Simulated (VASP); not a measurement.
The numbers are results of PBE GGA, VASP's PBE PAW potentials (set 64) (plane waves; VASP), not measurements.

VASP ran on this input.

File KPOINTS:
```
K-points
0
gamma
5 5 1
0 0 0
```

### POSCAR
```
Zr16
6.4596470
  1.0000000434   0.0000000000   0.0000000000
  0.5000000217   0.8660254246   0.0000000000
  0.0000000000   0.0000000000   3.3839002993
Zr
16
Cartesian
  0.9999995434   0.2886748528   1.1095171737
  0.4999995217   0.2886748528   1.1095171737
  1.2499995542   0.7216875651   1.1095171737
  0.7499995325   0.7216875651   1.1095171737
  0.0000000000   0.0000000000   1.4845878559
  0.5000000217   0.0000000000   1.4845878559
  0.2500000108   0.4330127123   1.4845878559
  0.7500000325   0.4330127123   1.4845878559
  0.9999995434   0.2886748528   1.8993124434
  0.4999995217   0.2886748528   1.8993124434
  1.2499995542   0.7216875651   1.8993124434
  0.7499995325   0.7216875651   1.8993124434
  0.0000000000   0.0000000000   2.2743831255
  0.5000000217   0.0000000000   2.2743831255
  0.2500000108   0.4330127123   2.2743831255
  0.7500000325   0.4330127123   2.2743831255
```

**INCAR**
```
SYSTEM = Zr16
PREC = Normal
ENCUT = 400
EDIFF = 1E-6
NELM = 100
ALGO = Normal
LREAL = .FALSE.
LASPH = .TRUE.
ISMEAR = 1
SIGMA = 0.1
GGA = PE
LMAXMIX = 4
LWAVE = .FALSE.
LCHARG = .FALSE.
NELMIN = 4
LDIPOL = .TRUE.
IDIPOL = 3
DIPOL = 0.5 0.5 0.5
LVHAR = .TRUE.
LORBIT = 11
```

POTCAR, in this order: Zr_sv (PBE.64 set). Program: vasp_std. Read from the step before: WAVECAR.

The run wrote:

OSZICAR:
```
       N       E                     dE             d eps       ncg     rms          rms(c)
DAV:   1    -0.128994630348E+03   -0.12899E+03   -0.11456E-03  1470   0.938E-02    0.929E-02
DAV:   2    -0.129000096122E+03   -0.54658E-02   -0.22508E-02  1483   0.403E-01    0.351E-01
DAV:   3    -0.128994113641E+03    0.59825E-02   -0.13262E-02  1523   0.318E-01    0.202E-02
DAV:   4    -0.128994182101E+03   -0.68460E-04   -0.72291E-04  1428   0.381E-02    0.648E-03
DAV:   5    -0.128994186542E+03   -0.44406E-05   -0.34337E-05  1204   0.847E-03    0.419E-03
DAV:   6    -0.128994187495E+03   -0.95262E-06   -0.18039E-06   980   0.266E-03
   1 F= -.12899419E+03 E0= -.12899026E+03  d E =-.117820E-01
```

**OUTCAR**
```
------------------------ aborting loop because EDIFF is reached ----------------------------------------
  FORCE on cell =-STRESS in cart. coord.  units (eV):
  Direction    XX          YY          ZZ          XY          YZ          ZX
  --------------------------------------------------------------------------------------
  Total       -3.0161238     -3.0161236     -0.7902782      0.0000000      0.0000000      0.0000000
  in kB       -6.1176575     -6.1176573     -1.6029353      0.0000000      0.0000000      0.0000000
  external PRESSURE =      -4.6127500 kB  Pullay stress =       0.0000000 kB
  volume of cell :      789.90
      direct lattice vectors                 reciprocal lattice vectors
     6.459647280  0.000000000  0.000000000     0.154807214 -0.089377989  0.000000000
     3.229823640  5.594218536  0.000000000     0.000000000  0.178755977  0.000000000
     0.000000000  0.000000000 21.858801416     0.000000000  0.000000000  0.045748163
 POSITION                                       TOTAL-FORCE (eV/Angst)
 -----------------------------------------------------------------------------------
      6.45964      1.86474      7.16709         0.000000     -0.000000      0.014289
      3.22982      1.86474      7.16709         0.000000     -0.000000      0.014289
      8.07456      4.66185      7.16709         0.000000     -0.000000      0.014289
      4.84473      4.66185      7.16709         0.000000     -0.000000      0.014289
      0.00000      0.00000      9.58991        -0.000000      0.000000     -0.025746
      3.22982      0.00000      9.58991        -0.000000      0.000000     -0.025746
      1.61491      2.79711      9.58991        -0.000000     -0.000000     -0.025746
      4.84474      2.79711      9.58991        -0.000000      0.000000     -0.025746
      6.45964      1.86474     12.26889         0.000000      0.000000      0.025746
      3.22982      1.86474     12.26889         0.000000     -0.000000      0.025746
      8.07456      4.66185     12.26889         0.000000     -0.000000      0.025746
      4.84473      4.66185     12.26889         0.000000     -0.000000      0.025746
      0.00000      0.00000     14.69171        -0.000000      0.000000     -0.014289
      3.22982      0.00000     14.69171        -0.000000      0.000000     -0.014289
      1.61491      2.79711     14.69171        -0.000000      0.000000     -0.014289
      4.84474      2.79711     14.69171        -0.000000      0.000000     -0.014289
 -----------------------------------------------------------------------------------
    total drift:                                0.046518      0.026857     -0.001824
  FREE ENERGIE OF THE ION-ELECTRON SYSTEM (eV)
  ---------------------------------------------------
  free  energy   TOTEN  =      -128.9941874947 eV

  energy  without entropy=     -128.9824054919  energy(sigma->0) =     -128.99026016

 total charge

# of ion       s       p       d       tot
------------------------------------------
    1        2.247   5.933   1.638   9.818
    2        2.247   5.933   1.638   9.818
    3        2.247   5.933   1.638   9.818
    4        2.247   5.933   1.638   9.818
    5        2.235   5.964   1.634   9.833
    6        2.235   5.964   1.634   9.833
    7        2.235   5.964   1.634   9.833
    8        2.235   5.964   1.634   9.833
    9        2.235   5.964   1.634   9.833
   10        2.235   5.964   1.634   9.833
   11        2.235   5.964   1.634   9.833
   12        2.235   5.964   1.634   9.833
   13        2.247   5.933   1.638   9.818
   14        2.247   5.933   1.638   9.818
   15        2.247   5.933   1.638   9.818
   16        2.247   5.933   1.638   9.818
--------------------------------------------------
tot         35.855  95.173  26.179 157.207
```
(Selected blocks of OUTCAR.)

The cell is a thin slab with vacuum, built from Zr (hcp): (001) face.
